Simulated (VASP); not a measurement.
Calculation: PBE GGA, VASP's PBE PAW potentials (set 64) (plane waves; VASP).

Input for VASP

**KPOINTS**
```
Automatic mesh
0
G
8 8 1
```

**POSCAR**
```
Cu(210) slab
1
    4.4476652414     0.0000000000     0.0000000000
    2.9651104963     3.3150938750     0.0000000000
    0.0000000000     0.0000000000    24.8336953304
Cu
12
Direct
  0.3479884961   0.3479884961   0.3250961694
  0.6506192445   0.6506192445   0.3523042337
  0.9521474509   0.9521474509   0.3838368578
  0.2481343378   0.2481343378   0.4186638768
  0.5486674786   0.5486674786   0.4507513536
  0.8499787908   0.8499787908   0.4834924694
  0.1500212092   0.1500212092   0.5165075306
  0.4513325214   0.4513325214   0.5492486464
  0.7518656622   0.7518656622   0.5813361232
  0.0478525491   0.0478525491   0.6161631422
  0.3493807555   0.3493807555   0.6476957663
  0.6520115039   0.6520115039   0.6749038306
```

INCAR:
```
ALGO = Normal
DIPOL = 0.5 0.5 0.5
EDIFF = 1E-6
ENCUT = 400
GGA = PE
IDIPOL = 3
ISMEAR = 1
LASPH = .True.
LCHARG = .False.
LDIPOL = .True.
LMAXMIX = 4
LORBIT = 11
LREAL = .False.
LVHAR = .True.
LWAVE = .False.
NELM = 100
NELMIN = 4
PREC = Normal
SIGMA = 0.1
SYSTEM = Cu(210) slab
```

POTCAR, in this order: Cu (PBE.64 set). Program: vasp_std. Read from the step before: WAVECAR.

The resulting files:

OSZICAR:
```
       N       E                     dE             d eps       ncg     rms          rms(c)
DAV:   1    -0.418120200487E+02   -0.41812E+02   -0.51218E-05  4758   0.256E-01    0.220E-02
DAV:   2    -0.418120311502E+02   -0.11101E-04   -0.18778E-04  3782   0.622E-01    0.311E-02
DAV:   3    -0.418120085969E+02    0.22553E-04   -0.65164E-05  3746   0.369E-01    0.204E-03
DAV:   4    -0.418120092757E+02   -0.67885E-06   -0.64877E-06  4151   0.250E-02
   1 F= -.41812009E+02 E0= -.41812904E+02  d E =0.268350E-02
```

File OUTCAR:
```
------------------------ aborting loop because EDIFF is reached ----------------------------------------
  FORCE on cell =-STRESS in cart. coord.  units (eV):
  Direction    XX          YY          ZZ          XY          YZ          ZX
  --------------------------------------------------------------------------------------
  Total       -3.1966587     -2.7193324     -1.1585286     -0.2668337      0.0142133      0.0317821
  in kB      -13.9874190    -11.8988123     -5.0693010     -1.1675674      0.0621923      0.1390668
  external PRESSURE =     -10.3185108 kB  Pullay stress =       0.0000000 kB
  volume of cell :      366.16
      direct lattice vectors                 reciprocal lattice vectors
     4.447665241  0.000000000  0.000000000     0.224837065 -0.201100411  0.000000000
     2.965110496  3.315093875  0.000000000     0.000000000  0.301650583  0.000000000
     0.000000000  0.000000000 24.833695330     0.000000000  0.000000000  0.040267869
 POSITION                                       TOTAL-FORCE (eV/Angst)
 -----------------------------------------------------------------------------------
      2.57956      1.15361      8.07334         0.013969      0.006247      0.016422
      4.82289      2.15686      8.74902        -0.022519     -0.010071      0.031779
      7.05806      3.15646      9.53209        -0.000518     -0.000232      0.007760
      1.83936      0.82259     10.39697        -0.001776     -0.000794     -0.009559
      4.06715      1.81888     11.19382         0.011729      0.005246      0.000676
      6.30070      2.81776     12.00690        -0.006894     -0.003083      0.009568
      1.11207      0.49733     12.82679         0.006894      0.003083     -0.009568
      3.34563      1.49621     13.63987        -0.011729     -0.005246     -0.000676
      5.57341      2.49251     14.43672         0.001776      0.000794      0.009559
      0.35472      0.15864     15.30161         0.000518      0.000232     -0.007760
      2.58988      1.15823     16.08468         0.022519      0.010071     -0.031779
      4.83322      2.16148     16.76036        -0.013969     -0.006247     -0.016422
 -----------------------------------------------------------------------------------
    total drift:                                0.000000      0.000000     -0.000000
  FREE ENERGIE OF THE ION-ELECTRON SYSTEM (eV)
  ---------------------------------------------------
  free  energy   TOTEN  =       -41.8120092757 eV

  energy  without entropy=      -41.8146927717  energy(sigma->0) =      -41.81290377

 total charge

# of ion       s       p       d       tot
------------------------------------------
    1        0.451   0.211   9.237   9.899
    2        0.444   0.292   9.195   9.930
    3        0.442   0.354   9.171   9.967
    4        0.444   0.374   9.171   9.990
    5        0.441   0.367   9.173   9.982
    6        0.441   0.371   9.170   9.981
    7        0.441   0.371   9.170   9.981
    8        0.441   0.367   9.173   9.982
    9        0.444   0.374   9.171   9.990
   10        0.442   0.354   9.171   9.967
   11        0.444   0.292   9.195   9.930
   12        0.451   0.211   9.237   9.899
--------------------------------------------------
tot          5.326   3.939 110.234 119.499
```
(Selected blocks of OUTCAR.)

The run did not end as a converged relaxation.

The cell is a thin slab with vacuum, built from Cu (fcc): (210) face.
